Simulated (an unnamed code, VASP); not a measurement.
## Sc3BP2: VASP beside the unnamed code

INCAR

```
SYSTEM = Sc3BP2
PREC = Accurate ; ENCUT = 600
EDIFF = 1E-7 ; ISMEAR = 0
SIGMA = 0.1 ; LREAL = .False.
LASPH = .True. ; NELM = 60
ALGO = Normal ; ISIF = 3
LWAVE = .False. ; LCHARG = .False.
GGA = PE ; IBRION = 2
NSW = 90 ; EDIFFG = -0.04
```

Contents of KPOINTS:

```
Automatic mesh
0
Gamma
  3 3 6
  0 0 0
```

Contents of POSCAR:

```
Sc3BP2
1.0
    5.7953236600      0.0000000000      0.0000000000
   -2.8976618300      5.0188975100      0.0000000000
    0.0000000000      0.0000000000      3.3975193100
Sc B P
3 1 2
Direct
    0.0000000000      0.5000000000      0.0000000000
    0.5000000000      0.5000000000      0.0000000000
    0.5000000000      0.0000000000      0.0000000000
    0.0000000000      0.0000000000      0.5000000000
    0.6666666700      0.3333333300      0.5000000000
    0.3333333300      0.6666666700      0.5000000000
```

Input for the unnamed code:

```yaml
crystal:
  lattice:
    - [5.79532366, 0.0, 0.0]
    - [-2.89766183, 5.01889751, 0.0]
    - [0.0, 0.0, 3.39751931]
  atoms:
    - { symbol: Sc, position: [0.0, 0.5, 0.0] }
    - { symbol: Sc, position: [0.5, 0.5, 0.0] }
    - { symbol: Sc, position: [0.5, 0.0, 0.0] }
    - { symbol: B, position: [0.0, 0.0, 0.5] }
    - { symbol: P, position: [0.66666667, 0.33333333, 0.5] }
    - { symbol: P, position: [0.33333333, 0.66666667, 0.5] }
basis:
  ecutwfc: 420
kpoints:
  mp_grid: { grid: [3, 3, 6] }
hamiltonian:
  xc: pbe
scf:
  occupations: { method: gaussian, width: 0.1 }
  lower_state_search: "off"
output:
  forces: true
  stress: true
  eigenvalues: true
relax:
  adjacent_minimum: "off"
  f_tol: 0.04
  max_steps: 70
  cell: { stress_tol: 0.4 }
```

Change from the starting cell: species swapped into the DyB2Rh3 type (P6/mmm, No. 191).

Alike in both runs: task relaxation of cell and atoms; functional PBE; k mesh 3 × 3 × 6; occupations gaussian, width 0.1 eV; no spin polarisation.

|  | VASP | unnamed code |
| --- | --- | --- |
| version | VASP 6.6.1 | unnamed code |
| potentials or method | VASP PAW PBE potentials, release 64 (Sc_sv, B, P) | scalar-relativistic, plane waves, PAW |
| plane-wave cutoff (eV) | 600 | 420 |
| valence electrons in the cell | 46 | 46 |

```csv
,VASP,unnamed code,unnamed code less VASP
"gap on the k mesh at the Fermi level, each at its own relaxed structure (eV)",none,none,-
relaxed volume (Å³/atom),21.76,21.67,-0.086
relaxed cell length with the largest relative difference (Å),6.538,6.526,-0.0118
energy change over the relaxation (meV/atom),-401,-393,+7.2
```

A gap of «none» marks a metal or a gap that the smearing closes.

Caveats: the k mesh is coarse (spacing up to 0.42 Å⁻¹), so the values aren't converged; the volume moved by over 15 % (VASP).

Run times:

|  | VASP | unnamed code |
| --- | --- | --- |
| wall time | not given | 20 s |
| run on | 1 core | 1 thread |
| processor | Intel Xeon Platinum 8488C (Sapphire Rapids) | Intel Xeon at 2.7 GHz |
| launch command | `mpirun -np 1 vasp_std > vasp.out` | `dft run input.yaml --threads 1 --pin off --max-ram 2560MiB --backend cpu --events-out ev --progress --plain --runs-dir out` |

Each run was timed once on a shared host, so it is rough. The unnamed code's time covers its whole relaxation, of 6 steps. The unnamed code was a development build. These times show the scale of the cost.
